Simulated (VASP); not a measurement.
All values below come from PBE GGA with D3 dispersion (Becke-Johnson damping), VASP's PBE PAW potentials (set 64) (plane waves; VASP).

A VASP calculation is set up with these files.

POSCAR:
```
MoSe2 slab of MoSe2/Ti
1.0
  5.6984470000   0.0000000000   0.0000000000
 -2.8492240000   4.9350000000   0.0000000000
  0.0000000000   0.0000000000  18.3359400000
Mo Se
3 6
Cart
  1.8994804339   0.0000000000   9.1679700000
  1.8994829497   3.2900016450   9.1679700000
 -0.9497403836   1.6449983550   9.1679700000
  0.9497400503   1.6449983550  10.8359354540
  0.9497400503   1.6449983550   7.5000045460
  3.7989665661   0.0000000000  10.8359354540
  3.7989665661   0.0000000000   7.5000045460
 -1.8994836164   3.2900016450  10.8359354540
 -1.8994836164   3.2900016450   7.5000045460
```

### KPOINTS
```
kpoints
0
Gamma
5 5 1
```

**INCAR**
```
ALGO=Normal
DIPOL=0.5 0.5 0.5
EDIFF=1E-5
EDIFFG=-0.03
ENCUT=350
GGA=PE
IBRION=2
IDIPOL=3
ISIF=2
ISMEAR=0
IVDW=12
LASPH=.True.
LCHARG=.False.
LDIPOL=.True.
LMAXMIX=4
LREAL=Auto
LWAVE=.True.
NELM=100
NELMIN=4
NSW=70
PREC=Normal
SIGMA=0.05
SYMPREC=1E-4
SYSTEM=MoSe2 slab of MoSe2/Ti
```

POTCAR, in this order: Mo Se (PBE.64 set). Program: vasp_std.

Output of the run:

OUTCAR:
```
 ion  position               nearest neighbor table
   1  0.333  0.000  0.500-   8 2.53   9 2.53   4 2.53   5 2.53   6 2.53   7 2.53   2 3.29   3 3.29
                             3 3.29   2 3.29   3 3.29   2 3.29
   2  0.667  0.667  0.500-   8 2.53   9 2.53   6 2.53   7 2.53   4 2.53   5 2.53   1 3.29   3 3.29
                             3 3.29   1 3.29   1 3.29   3 3.29
   3  0.000  0.333  0.500-   6 2.53   7 2.53   4 2.53   5 2.53   8 2.53   9 2.53   2 3.29   1 3.29
                             2 3.29   1 3.29   1 3.29   2 3.29
   4  0.333  0.333  0.591-   3 2.53   1 2.53   2 2.53
   5  0.333  0.333  0.409-   3 2.53   1 2.53   2 2.53
   6  0.667  0.000  0.591-   3 2.53   2 2.53   1 2.53
   7  0.667  0.000  0.409-   3 2.53   2 2.53   1 2.53
   8  0.000  0.667  0.591-   1 2.53   2 2.53   3 2.53
   9  0.000  0.667  0.409-   1 2.53   2 2.53   3 2.53
  LATTYP: Found a hexagonal cell.
 ALAT       =     5.6984470000
 C/A-ratio  =     3.2177082633
 Subroutine PRICEL returns following result:
  LATTYP: Found a hexagonal cell.
 ALAT       =     3.2900063677
 C/A-ratio  =     5.5732232557
 Subroutine GETGRP returns: Found 12 space group operations
The static configuration has the point symmetry D_3h.
The dynamic configuration has the point symmetry D_3h.
 Subroutine INISYM returns: Found 12 space group operations
 Subroutine IBZKPT returns following result:
 Found      5 irreducible k-points:

 Following reciprocal coordinates:
            Coordinates               Weight
  0.000000  0.000000  0.000000      1.000000
  0.200000  0.000000  0.000000      6.000000
  0.400000  0.000000  0.000000      6.000000
  0.200000  0.200000  0.000000      6.000000
  0.400000  0.200000  0.000000      6.000000
   k-points           NKPTS =      5   k-points in BZ     NKDIM =      5   number of bands    NBANDS=     32
   number of dos      NEDOS =    301   number of ions     NIONS =      9
   total plane-waves  NPLWV =  65856
   dimension x,y,z NGX =    28 NGY =   28 NGZ =   84
   dimension x,y,z NGXF=    56 NGYF=   56 NGZF=  168
   ions per type =               3   6
...
```

OSZICAR:
```
       N       E                     dE             d eps       ncg     rms          rms(c)
DAV:   1     0.359988531932E+03    0.35999E+03   -0.15970E+04   320   0.949E+02
DAV:   2    -0.169498313195E+02   -0.37694E+03   -0.37300E+03   472   0.215E+02
DAV:   3    -0.616887147894E+02   -0.44739E+02   -0.44549E+02   384   0.867E+01
DAV:   4    -0.630388876708E+02   -0.13502E+01   -0.13467E+01   456   0.167E+01
DAV:   5    -0.630787171895E+02   -0.39830E-01   -0.39813E-01   456   0.269E+00    0.329E+01
DAV:   6    -0.609964874228E+02    0.20822E+01   -0.25066E+01   480   0.185E+01    0.104E+01
DAV:   7    -0.605603711184E+02    0.43612E+00   -0.18149E+01   424   0.169E+01    0.979E+00
DAV:   8    -0.599033166842E+02    0.65705E+00   -0.30001E+00   480   0.687E+00    0.192E+00
DAV:   9    -0.598982284465E+02    0.50882E-02   -0.23871E-01   472   0.215E+00    0.705E-01
DAV:  10    -0.598925898756E+02    0.56386E-02   -0.29860E-02   456   0.749E-01    0.237E-01
DAV:  11    -0.598900809319E+02    0.25089E-02   -0.38380E-03   376   0.269E-01    0.141E-01
DAV:  12    -0.598900099025E+02    0.71029E-04   -0.57755E-04   480   0.745E-02    0.503E-02
DAV:  13    -0.598899591006E+02    0.50802E-04   -0.14359E-03   376   0.121E-01    0.401E-02
DAV:  14    -0.598902605298E+02   -0.30143E-03   -0.29193E-04   496   0.689E-02    0.447E-02
DAV:  15    -0.598903926656E+02   -0.13214E-03   -0.32533E-05   320   0.247E-02    0.428E-02
DAV:  16    -0.598905147057E+02   -0.12204E-03   -0.11334E-04   440   0.364E-02    0.126E-02
DAV:  17    -0.598905704986E+02   -0.55793E-04   -0.15129E-05   312   0.150E-02    0.639E-03
DAV:  18    -0.598907117338E+02   -0.14124E-03   -0.12824E-05   312   0.111E-02    0.288E-03
DAV:  19    -0.598907622020E+02   -0.50468E-04   -0.35233E-06   288   0.727E-03    0.154E-03
DAV:  20    -0.598907984661E+02   -0.36264E-04   -0.36320E-06   296   0.466E-03    0.461E-04
DAV:  21    -0.598908070065E+02   -0.85404E-05   -0.87320E-07   280   0.245E-03
   1 F= -.63013024E+02 E0= -.63013024E+02  d E =-.630130E+02
       N       E                     dE             d eps       ncg     rms          rms(c)
DAV:   1    -0.598938141475E+02   -0.30157E-02   -0.69472E-02   368   0.112E+00    0.180E-01
DAV:   2    -0.598940982055E+02   -0.28406E-03   -0.38706E-03   384   0.263E-01    0.126E-01
DAV:   3    -0.598940911623E+02    0.70432E-05   -0.80210E-05   416   0.439E-02    0.785E-02
DAV:   4    -0.598940884270E+02    0.27353E-05   -0.46938E-05   368   0.264E-02
   2 F= -.63013827E+02 E0= -.63013827E+02  d E =-.802791E-03
```

### OUTCAR
```
------------------------ aborting loop because EDIFF is reached ----------------------------------------
 Edisp (eV)   -3.11974
  FORCE on cell =-STRESS in cart. coord.  units (eV):
  Direction    XX          YY          ZZ          XY          YZ          ZX
  --------------------------------------------------------------------------------------
  Total      -0.90099    -0.90099    -0.25552     0.00000     0.00000     0.00000
  in kB      -2.79952    -2.79952    -0.79393     0.00000     0.00000     0.00000
  external pressure =       -2.13 kB  Pullay stress =        0.00 kB
  volume of cell :      515.64
      direct lattice vectors                 reciprocal lattice vectors
     5.698447000  0.000000000  0.000000000     0.175486409  0.101317140  0.000000000
    -2.849224000  4.935000000  0.000000000     0.000000000  0.202634245  0.000000000
     0.000000000  0.000000000 18.335940000     0.000000000  0.000000000  0.054537700
 POSITION                                       TOTAL-FORCE (eV/Angst)
 -----------------------------------------------------------------------------------
      1.89948      0.00000      9.16797        -0.000000     -0.000000      0.000000
      1.89948      3.29000      9.16797         0.000000     -0.000000      0.000000
     -0.94974      1.64500      9.16797        -0.000000     -0.000000      0.000000
      0.94974      1.64500     10.83950         0.000000      0.000000      0.003620
      0.94974      1.64500      7.49644        -0.000000      0.000000     -0.003620
      3.79897      0.00000     10.83950         0.000000     -0.000000      0.003620
      0.94974      4.93500      7.49644        -0.000000     -0.000000     -0.003620
     -1.89948      3.29000     10.83950        -0.000000     -0.000000      0.003620
     -1.89948      3.29000      7.49644        -0.000000     -0.000000     -0.003620
 -----------------------------------------------------------------------------------
    total drift:                                0.000016      0.000027     -0.000001
  FREE ENERGIE OF THE ION-ELECTRON SYSTEM (eV)
  ---------------------------------------------------
  free  energy   TOTEN  =       -63.0138269239 eV

  energy  without entropy=      -63.0138269239  energy(sigma->0) =      -63.01382692

 reached required accuracy - stopping structural energy minimisation
```
(Selected blocks of OUTCAR.)

**CONTCAR**
```
MoSe2 slab of MoSe2/Ti
   1.00000000000000
     5.6984469999999998    0.0000000000000000    0.0000000000000000
    -2.8492240000000000    4.9349999999999996    0.0000000000000000
     0.0000000000000000    0.0000000000000000   18.3359400000000008
  Mo              Se
     3     6
Direct
     0.3333330000000032    0.0000000000000000    0.5000000000000000
     0.6666669999999968    0.6666669999999968    0.5000000000000000
     0.0000000000000000    0.3333330000000032    0.5000000000000000
     0.3333330000000032    0.3333330000000032    0.5911616738767532
     0.3333330000000032    0.3333330000000032    0.4088383261232468
     0.6666669999999968    0.0000000000000000    0.5911616738767532
     0.6666669999999968    1.0000000000000000    0.4088383261232468
     0.0000000000000000    0.6666669999999968    0.5911616738767532
     0.0000000000000000    0.6666669999999968    0.4088383261232468
```

The cell is a thin slab with vacuum, built from MoSe2 (2H layered).
